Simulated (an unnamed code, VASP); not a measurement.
## Sr2TeO: VASP beside the unnamed code

Contents of INCAR:

```
ALGO = Normal
EDIFF = 1E-7
ENCUT = 520
GGA = PE
ISIF = 2
ISMEAR = 0
LASPH = True
LCHARG = True
LELF = True
LREAL = False
LVHAR = True
LWAVE = False
NBANDS = 24
NELM = 60
PREC = Accurate
SIGMA = 0.1
```

The input KPOINTS:

```
k-points
0
Gamma
  4 4 4
```

File POSCAR:

```
Sr2TeO
1.0
    4.8045401900      0.0000000000      0.0000000000
    0.0000000000      4.8045401900      0.0000000000
    0.0000000000      0.0000000000      4.1830545700
Sr Te O
2 1 1
Direct
    0.5000000000      0.0000000000      0.0000000000
    0.0000000000      0.5000000000      0.0000000000
    0.5000000000      0.5000000000      0.5000000000
    0.0000000000      0.0000000000      0.0000000000
```

Input for the unnamed code:

```yaml
crystal:
  lattice:
    - [4.80454019, 0.0, 0.0]
    - [0.0, 4.80454019, 0.0]
    - [0.0, 0.0, 4.18305457]
  atoms:
    - { symbol: Sr, position: [0.5, 0.0, 0.0] }
    - { symbol: Sr, position: [0.0, 0.5, 0.0] }
    - { symbol: Te, position: [0.5, 0.5, 0.5] }
    - { symbol: O, position: [0.0, 0.0, 0.0] }
basis:
  ecutwfc: 420
kpoints:
  mp_grid: { grid: [4, 4, 4] }
hamiltonian:
  xc: pbe
scf:
  occupations: { method: gaussian, width: 0.1 }
  lower_state_search: "off"
output:
  forces: true
  stress: true
  eigenvalues: true
```

Change from the starting cell: species swapped into the SrFeO2 type (P4/mmm, No. 123).

Alike in both runs: task single point; functional PBE; k mesh 4 × 4 × 4; occupations gaussian, width 0.1 eV; no spin polarisation.

```csv
,VASP,unnamed code
version,VASP 6.6.1,unnamed code
potentials or method,"VASP PAW PBE potentials, release 64 (Sr_sv, Te, O)","scalar-relativistic, plane waves, PAW"
plane-wave cutoff (eV),520,420
valence electrons in the cell,32,42
```

```csv
,VASP,unnamed code,unnamed code less VASP
gap on the k mesh at the Fermi level (eV),1.03,1.09,+0.059
least direct gap on the mesh (eV),1.03,1.09,+0.059
pressure (GPa),12.1,11.6,-0.50
largest component of the traceless stress (GPa),0.62,0.31,-0.315
```

With one functional, cell and mesh, what is left measures potentials, basis and numerics. The two sets of potentials don't hold the same shells in valence.

Caveats: spin-orbit coupling is left out, which moves the levels of the heavy elements.

Cost of the runs:

- unnamed code: 2.4 s of wall time on 1 thread of an Arm Neoverse V2, started by `dft run input.yaml --threads 1 --pin off --max-ram 2048MiB --backend cpu --events-out ev --progress --plain --runs-dir out`.

Each time is that of a single run on a shared host, so it is rough. A run may also have computed things that aren't shown. The unnamed code was a development build. These times show the scale of the cost.
